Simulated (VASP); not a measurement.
A convergence study with VASP on CsI (CsCl type): a few settings are varied, all else stays as given below, so the limit is that of these other settings. The cell's lengths are 1 % over those of the tabulated start and one atom is moved, so it is off equilibrium.

```
CsI
1.0
    4.61570     0.00000     0.00000
    0.00000     4.61570     0.00000
    0.00000     0.00000     4.61570
Cs I
1 1
Direct
  0.00000   0.00000   0.00000
  0.51313   0.50000   0.50000
```

Level of theory: PBE GGA, VASP's PBE PAW potentials (set 64) (plane waves; VASP 6.6.1). The last row used: ADDGRID = .TRUE., 500 eV cut-off, 7×7×7 Γ-centred mesh, Gaussian smearing of 0.050 eV, potentials Cs_sv I.

Unless said otherwise, spin-orbit coupling is left out, though it shifts the bands of the heavy elements here. Gaps are read on the run's mesh, which can miss a band edge.

```json
[
 {"setting": "ADDGRID = unset, ENCUT = 200, PREC = Low", "E (eV/atom)": "-2.7184", "pressure (GPa)": "0.14", "largest force (eV/Å)": "0.041", "gap on the mesh (eV)": "3.791", "plane waves": "642"},
 {"setting": "ADDGRID = unset, ENCUT = 200, PREC = Normal", "E (eV/atom)": "-2.7181", "pressure (GPa)": "0.13", "largest force (eV/Å)": "0.040", "gap on the mesh (eV)": "3.793", "plane waves": "642"},
 {"setting": "ADDGRID = .TRUE., ENCUT = 200, PREC = Normal", "E (eV/atom)": "-2.7180", "pressure (GPa)": "0.12", "largest force (eV/Å)": "0.040", "gap on the mesh (eV)": "3.793", "plane waves": "642"},
 {"setting": "ADDGRID = .TRUE., ENCUT = 200, PREC = Accurate", "E (eV/atom)": "?", "pressure (GPa)": "?", "largest force (eV/Å)": "0.040", "gap on the mesh (eV)": "?", "plane waves": "642"},
 {"setting": "ADDGRID = unset, ENCUT = 300, PREC = Low", "E (eV/atom)": "-2.7196", "pressure (GPa)": "0.38", "largest force (eV/Å)": "0.041", "gap on the mesh (eV)": "3.798", "plane waves": "1189"},
 {"setting": "ADDGRID = unset, ENCUT = 300, PREC = Normal", "E (eV/atom)": "-2.7191", "pressure (GPa)": "0.37", "largest force (eV/Å)": "0.040", "gap on the mesh (eV)": "3.797", "plane waves": "1189"},
 {"setting": "ADDGRID = .TRUE., ENCUT = 300, PREC = Normal", "E (eV/atom)": "-2.7190", "pressure (GPa)": "0.36", "largest force (eV/Å)": "0.040", "gap on the mesh (eV)": "3.798", "plane waves": "1189"},
 {"setting": "ADDGRID = .TRUE., ENCUT = 300, PREC = Accurate", "E (eV/atom)": "-2.7190", "pressure (GPa)": "0.36", "largest force (eV/Å)": "0.040", "gap on the mesh (eV)": "3.798", "plane waves": "1189"},
 {"setting": "ADDGRID = unset, ENCUT = 400, PREC = Low", "E (eV/atom)": "-2.7193", "pressure (GPa)": "0.40", "largest force (eV/Å)": "0.041", "gap on the mesh (eV)": "3.798", "plane waves": "1806"},
 {"setting": "ADDGRID = unset, ENCUT = 400, PREC = Normal", "E (eV/atom)": "-2.7187", "pressure (GPa)": "0.38", "largest force (eV/Å)": "0.040", "gap on the mesh (eV)": "3.798", "plane waves": "1806"},
 {"setting": "ADDGRID = .TRUE., ENCUT = 400, PREC = Normal", "E (eV/atom)": "-2.7187", "pressure (GPa)": "0.38", "largest force (eV/Å)": "0.040", "gap on the mesh (eV)": "3.798", "plane waves": "1806"},
 {"setting": "ADDGRID = .TRUE., ENCUT = 400, PREC = Accurate", "E (eV/atom)": "-2.7187", "pressure (GPa)": "0.38", "largest force (eV/Å)": "0.040", "gap on the mesh (eV)": "3.798", "plane waves": "1806"},
 {"setting": "ADDGRID = unset, ENCUT = 500, PREC = Low", "E (eV/atom)": "-2.7193", "pressure (GPa)": "0.40", "largest force (eV/Å)": "0.038", "gap on the mesh (eV)": "3.798", "plane waves": "2517"},
 {"setting": "ADDGRID = unset, ENCUT = 500, PREC = Normal", "E (eV/atom)": "-2.7188", "pressure (GPa)": "0.39", "largest force (eV/Å)": "0.040", "gap on the mesh (eV)": "3.798", "plane waves": "2517"},
 {"setting": "ADDGRID = .TRUE., ENCUT = 500, PREC = Normal", "E (eV/atom)": "-2.7187", "pressure (GPa)": "0.39", "largest force (eV/Å)": "0.040", "gap on the mesh (eV)": "3.798", "plane waves": "2517"},
 {"setting": "ADDGRID = .TRUE., ENCUT = 500, PREC = Accurate", "E (eV/atom)": "-2.7187", "pressure (GPa)": "0.39", "largest force (eV/Å)": "0.040", "gap on the mesh (eV)": "3.798", "plane waves": "2517"}
]
```

Task: Some entries are withheld; supply them.

Result: 
- ADDGRID = .TRUE., ENCUT = 200, PREC = Accurate, E (eV/atom): -2.7176
- ADDGRID = .TRUE., ENCUT = 200, PREC = Accurate, pressure (GPa): 0.11
- ADDGRID = .TRUE., ENCUT = 200, PREC = Accurate, gap on the mesh (eV): 3.795

Left out are rungs that failed or repeat a setting and relaxations that didn't move; long series are thinned to 24 rows.

The compound is CsI in the CsCl type structure. The cell was not relaxed at this level, it is distorted from the ideal structure.
